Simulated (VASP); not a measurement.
OSZICAR of a VASP run on SiC (space group P6_3mc):

**OSZICAR**
```
       N       E                     dE             d eps       ncg     rms          rms(c)
DAV:   1     0.401043449416E+02    0.40104E+02   -0.10373E+04  1240   0.532E+02
DAV:   2    -0.898671372995E+02   -0.12997E+03   -0.12311E+03  1659   0.145E+02
DAV:   3    -0.944990869569E+02   -0.46319E+01   -0.46105E+01  1513   0.291E+01
DAV:   4    -0.945488414217E+02   -0.49754E-01   -0.49705E-01  1510   0.316E+00
DAV:   5    -0.945497666353E+02   -0.92521E-03   -0.92495E-03  1506   0.376E-01    0.178E+01
DAV:   6    -0.909377593692E+02    0.36120E+01   -0.75563E+00  1394   0.104E+01    0.947E+00
DAV:   7    -0.904066268077E+02    0.53113E+00   -0.21777E+00  1555   0.560E+00    0.251E+00
DAV:   8    -0.903527062988E+02    0.53921E-01   -0.25131E-01  1457   0.201E+00    0.370E-01
DAV:   9    -0.903520428969E+02    0.66340E-03   -0.11178E-02  1520   0.489E-01    0.149E-01
DAV:  10    -0.903520680859E+02   -0.25189E-04   -0.42272E-04  1517   0.983E-02    0.412E-02
DAV:  11    -0.903520917553E+02   -0.23669E-04   -0.20348E-04  1507   0.583E-02    0.185E-02
DAV:  12    -0.903520907795E+02    0.97584E-06   -0.16576E-05  1499   0.180E-02    0.537E-03
DAV:  13    -0.903520909514E+02   -0.17189E-06   -0.73036E-07  1012   0.408E-03
   1 F= -.90352091E+02 E0= -.90352091E+02  d E =-.472658E-15
```

Q: Which electronic solver shows in the log?

A: It is blocked Davidson (ALGO = Normal, or the opening steps of other solvers). The INCAR had ALGO = Normal.

Q: Can the final energy be trusted as converged?

A: Only as far as self-consistency goes, which was reached. The cutoff of 160 eV is far too low for carbon, so the energy is not converged with respect to the basis, and the log can't show that. The run stopped with EDIFF = 1E-6, NELM = 100 (PBE GGA, plane waves, VASP's PBE PAW potentials (set 64)).

The structure comes from a computed database's SiC entry; how it stands against other phases isn't given here. The cell was not relaxed at this level. The run is one of a series of settings (ENCUT = 160 against 400 in the base run), some of them coarse on purpose.
